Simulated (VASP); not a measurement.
# NaScSeS (a cell with a defect) in VASP: a series of runs

Runs on NaScSeS (a cell with a defect). Level: PBEsol. Tasks: single point.

Program: VASP 6.6.1. These are calculated values, not measurements. Logs are shortened: lines on timing, memory, paths and dates and some standing lists are left out, and cuts for length are marked.

### 1 The crystal as given

The cell holds a defect, 4 atoms: a = 3.894 Å, b = 3.891 Å, c = 6.991 Å, α = 104.23°, β = 104.37°, γ = 59.71°.

The cell was built by a generator and needn't be a form met in nature.

### 2 Single point, PBEsol, collinear spin, zero start

Input file INCAR:

```
PREC = Accurate
ENCUT = 520
EDIFF = 1E-7
ISMEAR = -1
SIGMA = 0.1
LREAL = False
LASPH = True
NELM = 150
ALGO = Normal
ISIF = 2
LWAVE = False
LCHARG = False
ISPIN = 2
MAGMOM = 0 0 0 0
LORBIT = 11
LMAXMIX = 4
GGA = PS
NBANDS = 27
```

Input file KPOINTS:

```
regular mesh
0
Gamma
  4 4 2
```

Input file POSCAR:

```
NaScSeS
1.0
    1.9390340000      3.3758770000      0.0621140000
   -1.9358400000      3.3740330000      0.0667500000
   -0.0092280000     -2.1189280000      6.6620060000
Na Sc S Se
1 1 1 1
Direct
    0.0526740981      0.9304095205      0.9935956776
    0.5240839461      0.4147407029      0.4792964924
    0.2103119158      0.2792614883      0.6962934259
    0.7763465269      0.7532319489      0.2789093524
```

Potentials or basis: VASP PAW PBE potentials, release 64 (Na_pv, Sc_sv, S, Se).

Command:

```console
$ cat potpaw_PBE.64/Na_pv/POTCAR potpaw_PBE.64/Sc_sv/POTCAR potpaw_PBE.64/S/POTCAR potpaw_PBE.64/Se/POTCAR > POTCAR
$ mpirun -np 1 vasp_std > vasp.out
```

OUTCAR:

```text
PREC = Accurate
   ENCUT = 520
   EDIFF = 1E-7
   ISMEAR = -1
   LREAL = False
   LASPH = True
   NELM = 150
   ISIF = 2
   ISPIN = 2
   LORBIT = 11
   GGA = PS

 ion  position               nearest neighbor table
   1  0.053  0.930  0.994-   3 2.75
   2  0.524  0.415  0.479-   4 2.43   3 2.46   3 2.58   4 2.68   4 2.75   3 3.06
   3  0.210  0.279  0.696-   2 2.46   2 2.58   1 2.75   2 3.06
   4  0.776  0.753  0.279-   2 2.43   2 2.68   2 2.75

  LATTYP: Found a triclinic cell.
 ALAT       =     3.8936174082
 B/A-ratio  =     0.9951869446
 C/A-ratio  =     1.7954691955
 COS(alpha) =     0.0026043899
 COS(beta)  =     0.2482507742
 COS(gamma) =     0.4983963259

  Lattice vectors:

 A1 = (   1.9390340000,   3.3758770000,   0.0621140000)
 A2 = (   3.8748740000,   0.0018440000,  -0.0046360000)
 A3 = (   0.0092280000,   2.1189280000,  -6.6620060000)

Analysis of symmetry for initial positions (statically):
=====================================================================
 Subroutine PRICEL returns:
 Original cell was already a primitive cell.

 Routine SETGRP: Setting up the symmetry group for a
 triclinic supercell.

 Subroutine GETGRP returns: Found  1 space group operations
 (whereof  1 operations were pure point group operations)
 out of a pool of  2 trial point group operations.

The static configuration has the point symmetry C_1 .

Analysis of symmetry for dynamics (positions and initial velocities):
=====================================================================
 Subroutine PRICEL returns:
 Original cell was already a primitive cell.

 Routine SETGRP: Setting up the symmetry group for a
 triclinic supercell.

 Subroutine GETGRP returns: Found  1 space group operations
 (whereof  1 operations were pure point group operations)
 out of a pool of  2 trial point group operations.

The dynamic configuration has the point symmetry C_1 .

Analysis of structural, dynamic, and magnetic symmetry:
=====================================================================
 Subroutine PRICEL returns:
 Original cell was already a primitive cell.

 Routine SETGRP: Setting up the symmetry group for a
 triclinic supercell.

 Subroutine GETGRP returns: Found  1 space group operations
 (whereof  1 operations were pure point group operations)
 out of a pool of  2 trial point group operations.

The overall configuration has the point symmetry C_1 .

 Subroutine INISYM returns: Found  1 space group operations
 (whereof  1 operations are pure point group operations),
 and found     1 'primitive' translations

----------------------------------------------------------------------------------------

                                     Primitive cell

  volume of cell :      87.6514

  direct lattice vectors                    reciprocal lattice vectors
     1.939034000  3.375877000  0.062114000     0.258059307  0.147127801  0.047153153
    -1.935840000  3.374033000  0.066750000    -0.258087388  0.147384130  0.046519731
    -0.009228000 -2.118928000  6.662006000     0.000179861 -0.002848479  0.149199196

  length of vectors
     3.893617408  3.890505205  6.990870115     0.300773362  0.300824313  0.149226493

  position of ions in fractional coordinates (direct lattice)
     0.052674098  0.930409520  0.993595678
     0.524083946  0.414740703  0.479296492
     0.210311916  0.279261488  0.696293426
     0.776346527  0.753231949  0.278909352

  ion indices of the primitive-cell ions
   primitive index   ion index
                 1           1
                 2           2
                 3           3
                 4           4

----------------------------------------------------------------------------------------

 KPOINTS: regular mesh

Automatic generation of k-mesh.
 Grid dimensions read from file:
 generate k-points for:    4    4    2

 Generating k-lattice:

  Cartesian coordinates                     Fractional coordinates (reciprocal lattice)
     0.064514827  0.036781950  0.011788288     0.250000000  0.000000000  0.000000000
    -0.064521847  0.036846032  0.011629933     0.000000000  0.250000000 -0.000000000
     0.000089931 -0.001424240  0.074599598    -0.000000000  0.000000000  0.500000000

  Length of vectors
     0.075193341  0.075206078  0.074613246

  Shift w.r.t. Gamma in fractional coordinates (k-lattice)
     0.000000000  0.000000000  0.000000000

 Subroutine IBZKPT returns following result:
 ===========================================

 Found     20 irreducible k-points:

 Following reciprocal coordinates:
            Coordinates               Weight
  0.000000  0.000000  0.000000      1.000000
  0.250000 -0.000000  0.000000      2.000000
  0.500000 -0.000000  0.000000      1.000000
 -0.000000  0.250000 -0.000000      2.000000
  0.250000  0.250000 -0.000000      2.000000
  0.500000  0.250000 -0.000000      2.000000
[... 12 lines left out ...]
  0.250000  0.500000  0.500000      2.000000
  0.500000  0.500000  0.500000      1.000000
   k-points           NKPTS =     20   k-points in BZ     NKDIM =     20   number of bands    NBANDS=     27
   number of dos      NEDOS =    301   number of ions     NIONS =      4
   total plane-waves  NPLWV =  48600
   dimension x,y,z NGX =    30 NGY =   30 NGZ =   54
   dimension x,y,z NGXF=    60 NGYF=   60 NGZF=  108
   ions per type =               1   1   1   1
   NGX,Y,Z   is equivalent  to a cutoff of  12.81, 12.82, 12.84 a.u.
   NGXF,Y,Z  is equivalent  to a cutoff of  25.62, 25.64, 25.68 a.u.
 SYSTEM =  unknown system
   PREC   = accura    normal or accurate (medium, high low for compatibility)
   ISTART =      0    job   : 0-new  1-cont  2-samecut
   ICHARG =      2    charge: 1-file 2-atom 10-const
   ISPIN  =      2    spin polarized calculation?
   LNONCOLLINEAR =      F non collinear calculations
   LSORBIT =      F    spin-orbit coupling
   LASPH  =      T    aspherical Exc in radial PAW
   ENCUT  =  520.0 eV  38.22 Ry    6.18 a.u.   7.24  7.23 13.00*2*pi/ulx,y,z
   NELM   =    150;   NELMIN=  2; NELMDL= -5     # of ELM steps
   EDIFF  = 0.1E-06   stopping-criterion for ELM
   LREAL  =      F    real-space projection
   EDIFFG = 0.1E-05   stopping-criterion for IOM
   NSW    =      0    number of steps for IOM
   IBRION =     -1    ionic relax: 0-MD 1-quasi-New 2-CG
   NFREE  =      0    steps in history (QN), initial steepest desc. (CG)
   ISIF   =      2    stress and relaxation
   ISYM   =      2    0-nonsym 1-usesym 2-fastsym
   POTIM  = 0.5000    time-step for ionic-motion
   TEBEG  =    0.0;   TEEND  =   0.0 temperature during run
   PSTRESS=    0.0 pullay stress
   NELECT =      30.0000    total number of electrons
   NUPDOWN=      -1.0000    fix difference up-down
   EMIN   =  10.00;   EMAX   =-10.00  energy-range for DOS
   EFERMI =   0.00;   METHOD = LEGACY
   ISMEAR =    -1;   SIGMA  =   0.10  broadening in eV -4-tet -1-fermi 0-gaus
   EFERMI_NEDOS =   21; number of points for ismear=-14 and -15
   IALGO  =     38    algorithm
   IMIX   =      4    mixing-type and parameters
     AMIX     =   0.40;   BMIX     =  1.00
     AMIX_MAG =   1.60;   BMIX_MAG =  1.00
  volume/ion in A,a.u.               =      21.91       147.88
  Fermi-wavevector in a.u.,A,eV,Ry     =   1.145150  2.164019 17.842242  1.311368
  Thomas-Fermi vector in A             =   2.281839
   LORBIT       =     11    0 simple, 1 ext, 2 COOP (PROOUT), +10 PAW based schemes
   GGA     = PS    functional components
   LHFCALC =     F    Hartree Fock is set to
   AEXX    =    0.0000 exact exchange contribution
   IVDW    =     0    specifies the selected vdW correction
   LEPSILON=     F    determine dielectric tensor
   LRPA    =     F    only Hartree local field effects (RPA)
 spin polarized calculation
  energy-cutoff  :      520.00
  volume of cell :       87.65
 maximum number of plane-waves:      2372
 NGX is ok and might be reduce to    30
   NGX = 15   NGY = 15   NGZ = 25

 number of electron      30.0000001 magnetization      -0.0000000

 number of electron      30.0000001 magnetization       0.0000000

 Free energy of the ion-electron system (eV)
  ---------------------------------------------------
  ext. energy  EPLUGINS =         0.00000000
  ---------------------------------------------------
  free energy    TOTEN  =       -22.47576554 eV

  energy without entropy =      -22.47574447  energy(sigma->0) =      -22.47575500

 E-fermi :   3.3842     XC(G=0):  -9.3309

 val. band max:        2.4166218248   @ k =   0.0000   0.0000   0.0000
 cond. band min:       4.3879379090   @ k =  -0.0000   0.5000   0.5000
 fundamental gap:      1.9713160842
 Fermi energy:         3.3841784138

 spin component 1

 k-point     1 :       0.0000    0.0000    0.0000
  band No.  band energies     occupation
      1     -46.2026      1.00000
      2     -24.9731      1.00000
      3     -24.9264      1.00000
      4     -24.8776      1.00000
      5     -20.2311      1.00000
      6     -20.2237      1.00000
[... 19 lines left out ...]
     26      12.4001      0.00000
     27      12.9576      0.00000
[... 546 lines left out ...]
      4     -24.9263      1.00000
      5     -20.2452      1.00000
      6     -20.2348      1.00000
[... 19 lines left out ...]
     26      12.3341      0.00000
     27      12.8554      0.00000
 Fermi energy:         3.3841784138

 spin component 2

 k-point     1 :       0.0000    0.0000    0.0000
  band No.  band energies     occupation
      1     -46.2026      1.00000
      2     -24.9731      1.00000
      3     -24.9264      1.00000
      4     -24.8776      1.00000
      5     -20.2311      1.00000
      6     -20.2237      1.00000
[... 19 lines left out ...]
     26      12.4001      0.00000
     27      12.9576      0.00000
[... 547 lines left out ...]
      5     -20.2452      1.00000
      6     -20.2348      1.00000
[... 19 lines left out ...]
     26      12.3341      0.00000
     27      12.8554      0.00000

------------------------ aborting loop because EDIFF is reached ----------------------------------------

  FORCE on cell =-STRESS in cart. coord.  units (eV):
  Direction    XX          YY          ZZ          XY          YZ          ZX
  --------------------------------------------------------------------------------------
  -------------------------------------------------------------------------------------
  Total        1.2101115     -0.0663218      1.5390790     -0.9287599     -0.2265789     -0.7548065
  in kB       22.1195849     -1.2122945     28.1327703    -16.9767699     -4.1416283    -13.7970811
  external PRESSURE =      16.3466869 kB  Pullay stress =       0.0000000 kB

 VOLUME and BASIS-vectors are now :
 -----------------------------------------------------------------------------
  energy-cutoff  :      520.00
  volume of cell :       87.65
      direct lattice vectors                 reciprocal lattice vectors
     1.939034000  3.375877000  0.062114000     0.258059307  0.147127801  0.047153153
    -1.935840000  3.374033000  0.066750000    -0.258087388  0.147384130  0.046519731
    -0.009228000 -2.118928000  6.662006000     0.000179861 -0.002848479  0.149199196

 POSITION                                       TOTAL-FORCE (eV/Angst)
 -----------------------------------------------------------------------------------
     -1.70816      1.21170      6.68472        -0.248806      0.174701     -0.395140
      0.20892      2.15300      3.25331        -0.977254      0.964639      1.541200
     -0.13923      0.17683      4.67041         0.403141     -0.599812      0.117928
      0.04465      4.57129      1.95660         0.822920     -0.539528     -1.263987
 -----------------------------------------------------------------------------------
    total drift:                                0.000429      0.000247      0.000209

  FREE ENERGIE OF THE ION-ELECTRON SYSTEM (eV)
  ---------------------------------------------------
  free  energy   TOTEN  =       -22.4757655373 eV

  energy  without entropy=      -22.4757444666  energy(sigma->0) =      -22.47575500

 total charge

# of ion       s       p       d       tot
------------------------------------------
    1        0.051   5.984   0.000   6.035
    2        2.205   6.178   1.054   9.436
    3        1.319   2.422   0.000   3.741
    4        1.441   2.526   0.015   3.982
--------------------------------------------------
tot          5.016  17.110   1.069  23.195

 magnetization (x)

# of ion       s       p       d       tot
------------------------------------------
    1        0.000  -0.000   0.000  -0.000
    2       -0.000   0.000  -0.000  -0.000
    3       -0.000  -0.000   0.000  -0.000
    4        0.000  -0.000  -0.000  -0.000
--------------------------------------------------
tot          0.000  -0.000  -0.000  -0.000
```

Run time: 1.9 min. Hardware: 1 thread of Intel Xeon Platinum 8259CL at 2.50GHz (Skylake/Cascade Lake), shared host; peak memory 0.3 GiB.

What came out:

| Quantity | Value |
| --- | --- |
| Free energy | -22.4758 eV |
| Pressure | 1.6 GPa |
| Largest force | 2.064 eV/Å |
| Band gap on the k mesh | 1.97 eV, indirect (least direct gap 2.59 eV) |
| Net moment | 0.00 μB per cell |
| Valence electrons inside the program's atomic spheres | Na 6.04; Sc 9.44; S 3.74; Se 3.98 |

Forces on the atoms (eV/Å):
```
Na  -0.249  0.175 -0.395
Sc  -0.977  0.965  1.541
S    0.403 -0.600  0.118
Se   0.823 -0.540 -1.264
```

Caveat: the k mesh is coarse (spacing up to 0.47 Å⁻¹), so the values aren't converged; the PAW data sets were made with another functional, which shifts forces and pressure a little.

### 3 Single point, PBEsol, collinear spin, zero start

Input file INCAR:

```
ALGO = Normal ; EDIFF = 1E-6
ENCUT = 520 ; GGA = PS
ISIF = 2 ; ISMEAR = -1
ISPIN = 2 ; LASPH = T
LCHARG = F ; LMAXMIX = 4
LORBIT = 11 ; LREAL = F
LWAVE = F ; MAGMOM = 0 0 0 0
NBANDS = 27 ; NELM = 150
PREC = Accurate ; SIGMA = 0.1
```

Input file KPOINTS:

```
k-points
0
Gamma
  4 4 2
```

Input file POSCAR:

```
NaScSeS
1.0
    1.9390340000      3.3758770000      0.0621140000
   -1.9358400000      3.3740330000      0.0667500000
   -0.0092280000     -2.1189280000      6.6620060000
Na Sc S Se
1 1 1 1
Direct
    0.0502733167      0.9305567110      0.9936895378
    0.5241970015      0.4177374589      0.4796192096
    0.2139254099      0.2782520899      0.6965883714
    0.7755140930      0.7518929617      0.2785785336
```

Potentials or basis: VASP PAW PBE potentials, release 64 (Na_pv, Sc_sv, S, Se).

Command:

```console
$ cat potpaw_PBE.64/Na_pv/POTCAR potpaw_PBE.64/Sc_sv/POTCAR potpaw_PBE.64/S/POTCAR potpaw_PBE.64/Se/POTCAR > POTCAR
$ mpirun -np 1 vasp_std > vasp.out
```

OUTCAR:

```text
EDIFF = 1E-6
   ENCUT = 520
   GGA = PS
   ISIF = 2
   ISMEAR = -1
   ISPIN = 2
   LASPH = T
   LORBIT = 11
   LREAL = F
   NELM = 150
   PREC = Accurate

 ion  position               nearest neighbor table
   1  0.050  0.931  0.994-   3 2.76
   2  0.524  0.418  0.480-   4 2.45   3 2.46   3 2.59   4 2.68   4 2.74   3 3.05
[... 1431 lines left out ...]
  energy-cutoff  :      520.00
  volume of cell :       87.65
      direct lattice vectors                 reciprocal lattice vectors
     1.939034000  3.375877000  0.062114000     0.258059307  0.147127801  0.047153153
    -1.935840000  3.374033000  0.066750000    -0.258087388  0.147384130  0.046519731
    -0.009228000 -2.118928000  6.662006000     0.000179861 -0.002848479  0.149199196

 POSITION                                       TOTAL-FORCE (eV/Angst)
 -----------------------------------------------------------------------------------
     -1.71310      1.20389      6.68520        -0.246161      0.179594     -0.396063
      0.20334      2.16281      3.25567        -0.880714      0.901397      1.476882
     -0.13027      0.18500      4.67254         0.384967     -0.624204      0.104659
      0.04563      4.56466      1.95425         0.741908     -0.456787     -1.185479
 -----------------------------------------------------------------------------------
    total drift:                                0.000284      0.000176      0.000347

  FREE ENERGIE OF THE ION-ELECTRON SYSTEM (eV)
  ---------------------------------------------------
  free  energy   TOTEN  =       -22.4990125411 eV

  energy  without entropy=      -22.4989883552  energy(sigma->0) =      -22.49900045

 total charge

# of ion       s       p       d       tot
------------------------------------------
    1        0.051   5.984   0.000   6.035
    2        2.203   6.177   1.048   9.428
    3        1.319   2.422   0.000   3.741
    4        1.441   2.524   0.015   3.980
--------------------------------------------------
tot          5.014  17.107   1.063  23.184

 magnetization (x)

# of ion       s       p       d       tot
------------------------------------------
    1        0.000   0.000   0.000   0.000
    2        0.000   0.000   0.000   0.000
    3        0.000  -0.000   0.000  -0.000
    4        0.000   0.000   0.000   0.000
--------------------------------------------------
tot          0.000  -0.000   0.000  -0.000
```

stdout:

```text
POSCAR found type information on POSCAR NaScS Se
 POSCAR found :  4 types and       4 ions
 scaLAPACK will be used
 -----------------------------------------------------------------------------
|                                                                             |
|                                                                             |
|     You enforced a specific xc type in the INCAR file but a different       |
|     I HOPE YOU KNOW WHAT YOU ARE DOING!                                     |
|                                                                             |
 -----------------------------------------------------------------------------

 LDA part: xc-table for (Slater+PW92), standard interpolation
 POSCAR, INCAR and KPOINTS ok, starting setup
 FFT: planning ... GRIDC
 FFT: planning ... GRID_SOFT
 FFT: planning ... GRID
 WAVECAR not read
 entering main loop
```

It took 1.9 min on 1 thread of Intel Xeon Platinum 8259CL at 2.50GHz (Skylake/Cascade Lake), shared host; peak memory 0.29 GiB.

Results:

* Free energy: -22.4990 eV
* Pressure: 1.4 GPa
* Largest force: 1.941 eV/Å
* Band gap on the k mesh: 1.94 eV, indirect (least direct gap 2.58 eV)
* Net moment: 0.00 μB per cell
* Valence electrons inside the program's atomic spheres: Na 6.04; Sc 9.43; S 3.74; Se 3.98

Forces on the atoms (eV/Å):
```
Na  -0.246  0.180 -0.396
Sc  -0.881  0.901  1.477
S    0.385 -0.624  0.105
Se   0.742 -0.457 -1.185
```

Levels at points of the mesh, in eV from the valence-band top:
Spin up:
```csv
k point,band 13,band 14,band 15,band 16,band 17,band 18
"(0.00, 0.00, 0.00)",-0.31,-0.17,0.00,2.68,2.73,2.94
"(0.50, 0.00, 0.00)",-1.64,-1.45,-0.89,2.29,3.21,3.40
"(0.00, 0.50, 0.00)",-1.72,-1.19,-1.07,2.25,3.27,3.35
"(0.50, 0.50, 0.00)",-1.57,-1.20,-0.75,1.95,3.22,3.41
"(0.00, 0.00, 0.50)",-1.15,-0.35,-0.05,2.68,2.71,2.98
"(0.50, 0.00, 0.50)",-1.56,-1.16,-0.76,2.01,3.22,3.40
"(0.00, 0.50, 0.50)",-1.51,-1.14,-0.90,1.94,3.28,3.37
"(0.50, 0.50, 0.50)",-1.59,-1.53,-0.81,2.20,3.20,3.40
```
Spin down:
| k point | band 11 | band 12 | band 13 | band 14 | band 15 | band 16 | band 17 | band 18 | band 19 | band 20 |
| --- | --- | --- | --- | --- | --- | --- | --- | --- | --- | --- |
| (0.00, 0.00, 0.00) | -1.72 | -1.66 | -0.31 | -0.17 | 0.00 | 2.68 | 2.73 | 2.94 | 3.79 | 4.35 |
| (0.50, 0.00, 0.00) | -2.75 | -1.93 | -1.64 | -1.45 | -0.89 | 2.29 | 3.21 | 3.40 | 3.91 | 4.67 |
| (0.00, 0.50, 0.00) | -2.86 | -2.04 | -1.72 | -1.19 | -1.07 | 2.25 | 3.27 | 3.35 | 4.39 | 4.80 |
| (0.50, 0.50, 0.00) | -2.91 | -1.59 | -1.57 | -1.20 | -0.75 | 1.95 | 3.22 | 3.41 | 4.11 | 4.97 |
| (0.00, 0.00, 0.50) | -2.06 | -1.66 | -1.15 | -0.35 | -0.05 | 2.68 | 2.71 | 2.98 | 4.17 | 4.72 |
| (0.50, 0.00, 0.50) | -2.99 | -1.59 | -1.56 | -1.16 | -0.76 | 2.01 | 3.22 | 3.40 | 3.86 | 4.88 |
| (0.00, 0.50, 0.50) | -3.02 | -1.67 | -1.51 | -1.14 | -0.90 | 1.94 | 3.28 | 3.37 | 4.37 | 4.84 |
| (0.50, 0.50, 0.50) | -2.71 | -1.96 | -1.59 | -1.53 | -0.81 | 2.20 | 3.20 | 3.40 | 4.16 | 4.69 |

Caveat: the k mesh is coarse (spacing up to 0.47 Å⁻¹), so the values aren't converged; the PAW data sets were made with another functional, which shifts forces and pressure a little. A hybrid or GW would open this gap; PBEsol tends to underestimate it.
